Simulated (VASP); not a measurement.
Calculation: B3LYP hybrid, VASP's PBE PAW potentials (set 64) (plane waves; VASP 6.6.1).

A VASP calculation is set up with these files.

### KPOINTS
```
Automatic mesh
0
Gamma
4 4 4
0 0 0
```

**INCAR**
```
SYSTEM = PbI2
PREC = Accurate
ENCUT = 300
EDIFF = 1E-6
NELM = 100
ALGO = Normal
LREAL = .FALSE.
LASPH = .TRUE.
ISMEAR = 0
SIGMA = 0.01
GGA = B3
AEXX = 0.2
AGGAX = 0.72
AGGAC = 0.81
ALDAC = 0.19
HFRCUT = -1
LHFCALC = .TRUE.
PRECFOCK = Fast
ISYM = 3
LMAXMIX = 4
LWAVE = .FALSE.
LCHARG = .FALSE.
ISIF = 2
```

### POSCAR
```
PbI2
1
    4.6685040000     0.0000000000     0.0000000000
   -2.3342520000     4.0430430000     0.0000000000
    0.0000000000     0.0000000000     7.3448400000
Pb I
1 2
Direct
  0.0000000000   0.0000000000   0.0000000000
  0.6666670000   0.3333330000   0.7409500000
  0.3333330000   0.6666670000   0.2590500000
```

POTCAR, in this order: Pb_d I (PBE.64 set). Program: vasp_std.

The run wrote:

### OSZICAR
```
       N       E                     dE             d eps       ncg     rms          rms(c)
DAV:   1    -0.512797687139E+04   -0.51280E+04   -0.91853E+03   484   0.896E+02
DAV:   2    -0.531267293197E+04   -0.18470E+03   -0.18101E+03   616   0.277E+02
DAV:   3    -0.532774937703E+04   -0.15076E+02   -0.15023E+02   540   0.898E+01
DAV:   4    -0.532819455566E+04   -0.44518E+00   -0.44505E+00   634   0.203E+01
DAV:   5    -0.102472652101E+02    0.53179E+04   -0.12174E+01   586   0.438E+01    0.511E+00
DAV:   6    -0.991450297736E+01    0.33276E+00   -0.12165E+00   484   0.721E+00    0.367E+00
DAV:   7    -0.991266987777E+01    0.18331E-02   -0.46976E-01   596   0.343E+00    0.305E+00
DAV:   8    -0.992344686296E+01   -0.10777E-01   -0.42584E-02   506   0.930E-01    0.193E+00
DAV:   9    -0.992190030810E+01    0.15466E-02   -0.23930E-03   498   0.363E-01    0.111E+00
DAV:  10    -0.992137974259E+01    0.52057E-03   -0.18880E-03   488   0.241E-01    0.568E-01
DAV:  11    -0.992141276858E+01   -0.33026E-04   -0.47855E-04   544   0.122E-01    0.280E-01
DAV:  12    -0.992144166310E+01   -0.28895E-04   -0.77616E-05   572   0.625E-02    0.147E-01
DAV:  13    -0.992146034601E+01   -0.18683E-04   -0.32297E-05   496   0.394E-02    0.818E-02
DAV:  14    -0.992147349670E+01   -0.13151E-04   -0.13583E-05   512   0.265E-02    0.464E-02
DAV:  15    -0.992148086698E+01   -0.73703E-05   -0.43461E-06   488   0.166E-02    0.268E-02
DAV:  16    -0.992148450276E+01   -0.36358E-05   -0.13168E-06   380   0.101E-02    0.158E-02
DAV:  17    -0.992148622395E+01   -0.17212E-05   -0.67538E-07   268   0.692E-03    0.953E-03
DAV:  18    -0.992148702487E+01   -0.80092E-06   -0.33149E-07   248   0.498E-03
   1 F= -.99214870E+01 E0= -.99214870E+01  d E =-.930679E-68
```

**OUTCAR**
```
------------------------ aborting loop because EDIFF is reached ----------------------------------------
  FORCE on cell =-STRESS in cart. coord.  units (eV):
  Direction    XX          YY          ZZ          XY          YZ          ZX
  --------------------------------------------------------------------------------------
  Total        0.4716660      0.4716659      0.2012972      0.0000000      0.0000000      0.0000000
  in kB        5.4510062      5.4510061      2.3263762      0.0000000      0.0000000      0.0000000
  external PRESSURE =       4.4094628 kB  Pullay stress =       0.0000000 kB
  volume of cell :      138.63
      direct lattice vectors                 reciprocal lattice vectors
     4.668504000  0.000000000  0.000000000     0.214201380  0.123669226  0.000000000
    -2.334252000  4.043043000  0.000000000     0.000000000  0.247338453  0.000000000
     0.000000000  0.000000000  7.344840000     0.000000000  0.000000000  0.136150005
  FREE ENERGIE OF THE ION-ELECTRON SYSTEM (eV)
  ---------------------------------------------------
  free  energy   TOTEN  =        -9.9214870249 eV

  energy  without entropy=       -9.9214870249  energy(sigma->0) =       -9.92148702

  exchange ACFDT corr.  =         0.00000000  see jH, gK, PRB 81, 115126
```
(Selected blocks of OUTCAR.)

OUTCAR:
```
 val. band max:        1.0823197086   @ k =   0.0000   0.0000   0.5000

 cond. band min:       4.5514757854   @ k =   0.0000   0.0000   0.5000


 Fermi energy:         1.2036915375

 k-point     1 :       0.0000    0.0000    0.0000
  band No.  band energies     occupation
      1     -16.3362      2.00000
      2     -16.3362      2.00000
      3     -16.3138      2.00000
      4     -16.3106      2.00000
      5     -16.3106      2.00000
      6     -11.5627      2.00000
      7     -10.9436      2.00000
      8      -6.1282      2.00000
      9       0.1202      2.00000
     10       0.1963      2.00000
     11       0.1963      2.00000
     12       0.3224      2.00000
     13       0.3224      2.00000
     14       0.4154      2.00000
     15       4.7834      0.00000
     16       5.5779      0.00000
     17       5.5779      0.00000
     18       8.6635      0.00000

 k-point     2 :       0.2500   -0.0000    0.0000
  band No.  band energies     occupation
      1     -16.3499      2.00000
      2     -16.3320      2.00000
      3     -16.3137      2.00000
      4     -16.3077      2.00000
      5     -16.3074      2.00000
      6     -11.3319      2.00000
      7     -10.8555      2.00000
      8      -6.3204      2.00000
      9      -1.2325      2.00000
     10      -0.6564      2.00000
     11      -0.4085      2.00000
     12       0.4260      2.00000
     13       0.4652      2.00000
     14       0.9031      2.00000
     15       5.1124      0.00000
     16       5.8501      0.00000
     17       5.9402      0.00000
     18       8.5435      0.00000

 k-point     3 :       0.5000   -0.0000    0.0000
  band No.  band energies     occupation
      1     -16.3649      2.00000
      2     -16.3301      2.00000
      3     -16.3163      2.00000
      4     -16.3023      2.00000
      5     -16.3021      2.00000
      6     -10.9950      2.00000
      7     -10.8300      2.00000
      8      -6.6112      2.00000
      9      -1.6551      2.00000
...
```

At this cut-off the stress carries a Pulay error, which pulls relaxed volumes low.  Unless said otherwise, spin-orbit coupling is left out, though it shifts the bands of the heavy elements here.

The structure comes from a computed database's PbI2 entry; how it stands against other phases isn't given here. The cell was not relaxed at this level. The run is one of a series of settings (AEXX = 0.2, AGGAC = 0.81, AGGAX = 0.72, ALDAC = 0.19, GGA = B3, HFRCUT = -1, ISYM = 3, LHFCALC = .TRUE., PRECFOCK = Fast, KPOINTS 4×4×4 Γ-centred mesh against the base run), some of them coarse on purpose.
